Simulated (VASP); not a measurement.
Runs of VASP 6.6.1 on AcCl2. The structure is cubic, space group Fm-3m (No. 225). The conventional cell has a = 7.309 Å, b = 7.309 Å, c = 7.309 Å, α = 90.00°, β = 90.00°, γ = 90.00°. Ac (site symmetry m-3m) has 8 Cl at 3.16 Å as nearest neighbours. Around Cl (site symmetry -43m) lie 4 Ac at 3.16 Å. The cell comes from a database or a generator and needn't be the stable form of this composition.

```csv
cell,gap on the mesh (eV),pressure (GPa)
"Fm-3m, 32.54 Å³/atom",none,(a)
"Fm-3m, 28.19 Å³/atom",none,-1.2
"Fm-3m, 28.64 Å³/atom",none,-1.8
"Fm-3m, 27.54 Å³/atom",none,0.0
```

Alike in all rows: task single point; level LDA; potentials or basis VASP PAW LDA potentials, release 64 (Ac, Cl); no spin polarisation; k mesh 8 × 8 × 8; cutoff (eV) 520; smearing gaussian 0.05 eV.

**Question.** Fill in the values left out.

**Answer.** (a) -6.1.

Caveats: spin-orbit coupling is left out, which moves the levels of the heavy elements; an odd number of electrons without spin polarisation forces a metal; a magnetic or distorted state may lie lower.

A k mesh can miss the band edges, and the runs leave out spin-orbit coupling on Ac.

A gap of «none» marks a metal or a gap under the smearing width.

Run times: 4 timed runs behind this (LDA single point; inputs of 3 atoms) took 31 to 83 s of wall time each, on one MPI rank of Intel Xeon Platinum 8488C (Sapphire Rapids). Launch command: `mpirun -np 1 vasp_std > vasp.out`. The hosts were shared, so the times are rough.
